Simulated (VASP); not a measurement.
Computed with PBE GGA, VASP's PBE PAW potentials (set 64) (plane waves; VASP 6.6.1).

VASP ran on this input.

### INCAR
```
! general
SYSTEM = Ca
PREC   = Accurate
ENCUT  = 480   ! plane-wave cut-off (eV)
LREAL  = .FALSE.   ! projection in real space or not
LASPH  = .TRUE.

! electronic loop
EDIFF  = 1E-6
NELM   = 100   ! most electronic steps
ALGO   = Normal

! smearing
ISMEAR = 1
SIGMA  = 0.1   ! width (eV)

! functional
GGA    = PE

! ions
IBRION = 2
NSW    = 60   ! most ionic steps
ISIF   = 3   ! ions, shape and volume
EDIFFG = -0.01   ! ionic stop

! output
LWAVE  = .FALSE.
LCHARG = .FALSE.
```

**POSCAR**
```
Ca
1.0
  0.0000000000   2.7624366713   2.7624366713
  2.7624366713   0.0000000000   2.7624366713
  2.7624366713   2.7624366713   0.0000000000
Ca
1
Cart
  0.0000000000   0.0000000000   0.0000000000
```

**KPOINTS**
```
Automatic
0
G
  10 10 10
0 0 0
```

POTCAR, in this order: Ca_sv (PBE.64 set). Program: vasp_std.

Output of the run:

OSZICAR:
```
       N       E                     dE             d eps       ncg     rms          rms(c)
DAV:   1     0.613222241611E+02    0.61322E+02   -0.49753E+03   846   0.949E+02
DAV:   2    -0.617932906022E+00   -0.61940E+02   -0.61635E+02   886   0.225E+02
DAV:   3    -0.190262129976E+01   -0.12847E+01   -0.12781E+01  1374   0.338E+01
DAV:   4    -0.194080710163E+01   -0.38186E-01   -0.38147E-01  1211   0.468E+00
DAV:   5    -0.194123523398E+01   -0.42813E-03   -0.42795E-03  1347   0.358E-01    0.222E+00
DAV:   6    -0.193364727930E+01    0.75880E-02   -0.11655E-02  1046   0.137E+00    0.135E+00
DAV:   7    -0.193147227213E+01    0.21750E-02   -0.17018E-02  1057   0.181E+00    0.104E-01
DAV:   8    -0.193105887995E+01    0.41339E-03   -0.21195E-03   997   0.489E-01    0.207E-02
DAV:   9    -0.193107144208E+01   -0.12562E-04   -0.12082E-04  1318   0.895E-02    0.537E-03
DAV:  10    -0.193107182631E+01   -0.38423E-06   -0.72047E-06  1199   0.302E-02
   1 F= -.19310718E+01 E0= -.19311176E+01  d E =-.193107E+01
```

File OUTCAR:
```
------------------------ aborting loop because EDIFF is reached ----------------------------------------
  FORCE on cell =-STRESS in cart. coord.  units (eV):
  Direction    XX          YY          ZZ          XY          YZ          ZX
  --------------------------------------------------------------------------------------
  Total        0.0034847      0.0034847      0.0034847      0.0000000     -0.0000000      0.0000000
  in kB        0.1324262      0.1324262      0.1324262      0.0000000     -0.0000000      0.0000000
  external PRESSURE =       0.1324262 kB  Pullay stress =       0.0000000 kB
  volume of cell :       42.16
      direct lattice vectors                 reciprocal lattice vectors
     0.000000000  2.762436671  2.762436671    -0.180999624  0.180999624  0.180999624
     2.762436671  0.000000000  2.762436671     0.180999624 -0.180999624  0.180999624
     2.762436671  2.762436671  0.000000000     0.180999624  0.180999624 -0.180999624
 POSITION                                       TOTAL-FORCE (eV/Angst)
 -----------------------------------------------------------------------------------
      0.00000      0.00000      0.00000         0.000000      0.000000      0.000000
 -----------------------------------------------------------------------------------
    total drift:                               -0.000000     -0.000000     -0.000000
  FREE ENERGIE OF THE ION-ELECTRON SYSTEM (eV)
  ---------------------------------------------------
  free  energy   TOTEN  =        -1.9310718263 eV

  energy  without entropy=       -1.9312092669  energy(sigma->0) =       -1.93111764

 reached required accuracy - stopping structural energy minimisation
```
(Selected blocks of OUTCAR.)

File OUTCAR:
```
 val. band max:        1.9821698940   @ k =  -0.3000   0.4000   0.1000

 cond. band min:       2.0526098675   @ k =  -0.4000   0.2000   0.0000


 Fermi energy:         1.9911868976

 k-point     1 :       0.0000    0.0000    0.0000
  band No.  band energies     occupation
      1     -40.0641      2.00000
      2     -20.9799      2.00000
      3     -20.9799      2.00000
      4     -20.9799      2.00000
      5      -2.0645      2.00000
      6       4.2955      0.00000
      7       4.2955      0.00000
      8       4.2955      0.00000
      9       5.3647      0.00000

 k-point     2 :       0.1000    0.0000    0.0000
  band No.  band energies     occupation
      1     -40.0628      2.00000
      2     -20.9934      2.00000
      3     -20.9818      2.00000
      4     -20.9818      2.00000
      5      -1.8937      2.00000
      6       4.1145      0.00000
      7       4.3579      0.00000
      8       4.3579      0.00000
      9       5.3122      0.00000

 k-point     3 :       0.2000    0.0000    0.0000
  band No.  band energies     occupation
      1     -40.0594      2.00000
      2     -21.0284      2.00000
      3     -20.9866      2.00000
      4     -20.9866      2.00000
      5      -1.3983      2.00000
      6       3.6614     -0.00000
      7       4.4460      0.00000
      8       4.4460      0.00000
      9       5.2893      0.00000

 k-point     4 :       0.3000    0.0000    0.0000
  band No.  band energies     occupation
      1     -40.0552      2.00000
      2     -21.0711      2.00000
      3     -20.9925      2.00000
      4     -20.9925      2.00000
      5      -0.6323      2.00000
      6       3.0680     -0.00000
      7       4.3723      0.00000
      8       4.3723      0.00000
      9       5.5283      0.00000

 k-point     5 :       0.4000    0.0000    0.0000
  band No.  band energies     occupation
      1     -40.0518      2.00000
      2     -21.1054      2.00000
      3     -20.9974      2.00000
...
```

The compound is Ca in the fcc structure. It was relaxed first. The start is the result of an earlier pass.
